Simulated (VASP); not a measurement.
**YSb (zincblende), LDA relaxation of cell and atoms: VASP's output and the unnamed code's**

POSCAR

```
Y  Sb
 1.0000000000000000
     0.0000000000000000    3.4765685986785990    3.4765685986785990
     3.4765685986785990   -0.0000000000000000    3.4765685986785990
     3.4765685986785990    3.4765685986785990    0.0000000000000000
 Y   Sb
   1   1
Cartesian
 -0.0000000000000000  0.0000000000000000  0.0000000000000000
  1.7382842993392995  1.7382842993392995  1.7382842993392995
```

VASP ran with the recommended LDA PAW datasets (16 valence electrons in the cell).

From OUTCAR

```
k-points           NKPTS =     16   k-points in BZ     NKDIM =     16   number of bands    NBANDS=     15

   NELECT =      16.0000    total number of electrons

   dimension x,y,z NGX =    40 NGY =   40 NGZ =   40
   dimension x,y,z NGXF=    80 NGYF=   80 NGZF=   80

  energy-cutoff  :      600.00
  volume of cell :       78.56
      direct lattice vectors                 reciprocal lattice vectors
     0.000000000  3.399306608  3.399306608    -0.147088821  0.147088821  0.147088821
     3.399306608  0.000000000  3.399306608     0.147088821 -0.147088821  0.147088821
     3.399306608  3.399306608  0.000000000     0.147088821  0.147088821 -0.147088821

 k-points in reciprocal lattice and weights: KPOINTS created by Atomic Simulation Env
   0.00000000  0.00000000  0.00000000       0.005
   0.16666667  0.00000000  0.00000000       0.037
   0.33333333  0.00000000  0.00000000       0.037
   0.50000000  0.00000000  0.00000000       0.019
   0.16666667  0.16666667  0.00000000       0.028
   0.33333333  0.16666667  0.00000000       0.111
   0.50000000  0.16666667  0.00000000       0.111
  -0.33333333  0.16666667  0.00000000       0.111
   ...

 E-fermi :   2.4535

 k-point     1 :       0.0000    0.0000    0.0000
  band No.  band energies     occupation
      1     -40.1103      2.00000
      2     -20.2150      2.00000
      3     -20.2150      2.00000
      4     -20.2150      2.00000
      5      -6.2467      2.00000
      6       1.2602      2.00000
      7       1.2602      2.00000
      8       1.2602      2.00000
      9       4.5976      0.00000
     10       4.5976      0.00000
     11       4.7259      0.00000
     12       8.2351      0.00000
     13       8.2351      0.00000
     14       8.2351      0.00000
     15       9.2909      0.00000

 k-point     2 :       0.1667    0.0000    0.0000
  band No.  band energies     occupation
      1     -40.1098      2.00000
      2     -20.2266      2.00000
      3     -20.2167      2.00000
      4     -20.2167      2.00000
      5      -6.1022      2.00000
      6       0.8209      2.00000
      7       1.3376      2.00000
      8       1.3376      2.00000
      9       4.4992      0.00000
     10       4.4992      0.00000
     11       5.5287      0.00000
     12       7.1320      0.00000
     13       8.0747      0.00000
     14       8.0747      0.00000
     15       8.7194      0.00000

 k-point     3 :       0.3333    0.0000    0.0000
  band No.  band energies     occupation
      1     -40.1089      2.00000
      2     -20.2496      2.00000
      3     -20.2200      2.00000
      4     -20.2200      2.00000
      5      -5.7935      2.00000
      6       0.2548      2.00000
      7       1.4651      2.00000
      8       1.4651      2.00000
      9       4.5775      0.00000
     10       4.5775      0.00000
     11       5.3532      0.00000
     12       6.5678      0.00000
     13       7.0671      0.00000
     14       7.0671      0.00000
     15       9.1055      0.00000

 k-point     4 :       0.5000    0.0000    0.0000
  band No.  band energies     occupation
      1     -40.1085      2.00000
      2     -20.2611      2.00000
      3     -20.2217      2.00000
      4     -20.2217      2.00000
      5      -5.6277      2.00000
      6       0.0560      2.00000
      7       1.5099      2.00000
      8       1.5099      2.00000
      9       4.6672      0.00000
     10       4.8683      0.00000
     11       4.8683      0.00000
     12       6.3357      0.00000
     13       6.3357      0.00000
     14       6.5825      0.00000
     15      10.4868      0.00000

 k-point     5 :       0.1667    0.1667    0.0000
  band No.  band energies     occupation
      1     -40.1097      2.00000
      2     -20.2270      2.00000
      3     -20.2190      2.00000
      4     -20.2190      2.00000
      5      -6.0537      2.00000
      6       0.7104      2.00000
      7       1.3728      2.00000
      8       1.3728      2.00000
      9       4.1252      0.00000
     10       4.7353      0.00000
     11       5.8410      0.00000
     12       7.4386      0.00000
     13       7.4386      0.00000
     14       7.6763      0.00000
     15       8.5623      0.00000

 k-point     6 :       0.3333    0.1667    0.0000
  band No.  band energies     occupation
      1     -40.1089      2.00000
      2     -20.2442      2.00000
      3     -20.2228      2.00000
      4     -20.2226      2.00000
      5      -5.7973      2.00000
      6       0.3175      2.00000
      7       1.4128      2.00000
      8       1.5098      2.00000
      9       3.9605      0.00000
     10       4.8561      0.00000
     11       5.6088      0.00000
     12       6.6734      0.00000
     13       6.8722      0.00000
     14       7.5110      0.00000
     15       8.9574      0.00000

 ...

  Total        0.0002300      0.0002300      0.0002300      0.0000000      0.0000000      0.0000000
  in kB        0.0046915      0.0046915      0.0046915      0.0000000      0.0000000      0.0000000
  external PRESSURE =       0.0046915 kB  Pullay stress =       0.0000000 kB

 POSITION                                       TOTAL-FORCE (eV/Angst)
 -----------------------------------------------------------------------------------
      0.00000      0.00000      0.00000        -0.000000     -0.000000     -0.000000
      1.69965      1.69965      1.69965         0.000000      0.000000      0.000000
 -----------------------------------------------------------------------------------
    total drift:                               -0.000000     -0.000000      0.000000

  FREE ENERGIE OF THE ION-ELECTRON SYSTEM (eV)
  ---------------------------------------------------
  free  energy   TOTEN  =       -12.8776814813 eV

  energy  without entropy=      -12.8776814813  energy(sigma->0) =      -12.87768148
```

Each program uses its own PAW datasets. VASP's cell holds 16 valence electrons and the unnamed code's 26. LDA means the Perdew–Zunger form with relativistic exchange in VASP and the Perdew–Wang form in the unnamed code.

Q: What does the unnamed code give for the same cell and level of theory?

A: relaxed cell vector lengths 4.803, 4.803, 4.803 Å; relaxed cell volume 78.34 Å³.

The unnamed code printed

```
basis re-selected at this cell: Δ(F+E_penalty+E_count) = +4.743e-4 eV, ΔP = +0.001 GPa vs the last step (what re-selecting the basis moved, of the pressure what is left beyond the Pulay correction that the steps carried, after the strain that the cell walked since its last selection, with what the two solves' SCF thresholds leave and, on support functions, any second-order correction that the steps lacked; it is no measure of the basis error at this ecutwfc). This SCF's stress stands 5.61e-3 GPa from its target on what of the cell is left free (relax.cell.stress_tol is 5.00e-2 GPa) and its largest allowed force component is 1.02e-16 eV/Å (relax.f_tol is 5.00e-3 eV/Å): within both
SCF converged after 5 iterations
Free energy (F): -10082.517549 eV
Harris-Foulkes:  -10082.517549 eV  (|F-HF|=3.64e-12)
Internal energy: -10082.517549 eV  (E = F + TS)
E sigma→0 (E₀):  -10082.517549 eV
Fermi energy:    6.172169 eV
--- Per-component energies (eV) ---
  E_band       = -360.674388
  E_kinetic    = 514.864094
  E_local      = -2744.896049  (includes V_loc(G=0)·N_el)
  E_nonlocal   = 421.505994
  E_hartree    = 1149.314177
  E_xc         = -309.499011
  E_vxc        = -295.807394  (∫ρ·V_xc dr)
  E_paw        = -7152.629526  (= ΣΔE_a)
  E_vpaw       = -554.969254  (= ΣTr[D̂ρ^β])
  E_aug_tail   = -0.000001  (compensation charges beyond the density's cutoff)
  E_ewald      = -1962.065637
  E_core_change = 0.888409  (= ΣΔE_core)
  E_smearing   = -0.000000  (= −TS)
  E_closure    = 0.000000  (closes the sum)
  Σ components = -10082.517549   (vs F -10082.517549, Δ=0.00e0)
--- Forces (eV/Å), atoms counted from 1 ---
  atom   1  Y      0.00000000    -0.00000000    -0.00000000
  atom   2  Sb     0.00000000     0.00000000     0.00000000
  max |Σ_I F_I| component: 1.51e-16 eV/Å
--- Stress (GPa, compression-positive) ---
       -0.005614      -0.000000      -0.000000
       -0.000000      -0.005614       0.000000
       -0.000000       0.000000      -0.005614
  P = ⅓ Tr σ = -0.0056 GPa (-0.056 kbar)
--- Relaxed structure (4 steps of the walk, 4 accepted, 1 SCFs on fresh bases) ---
  F+E_penalty+E_count = -10082.51754885 eV   max|allowed force component| = 1.018e-16 eV/Å   (the final SCF, on the basis selected at the relaxed cell)
  cell:  # Å, volume = 78.3402 Å³
    - [4.235528002344455e-34, 3.3961351502579005, 3.3961351502579005]
    - [3.3961351502579005, 7.964703408919918e-33, 3.3961351502579005]
    - [3.3961351502579005, 3.3961351502579005, 8.764039896580414e-33]
  atoms:
    - { symbol: Y, position: [-9.002083723587471e-34, 9.186741851250804e-34, 1.740402853226911e-33] }
    - { symbol: Sb, position: [0.24999999999999997, 0.24999999999999997, 0.24999999999999997] }
```

The LDA relaxation behind this (2 atoms in its input) took 26 s (wall time) on one MPI rank of Intel Xeon Platinum 8488C. Launch command: `mpirun -np 1 vasp_std`. The host was shared with other jobs.
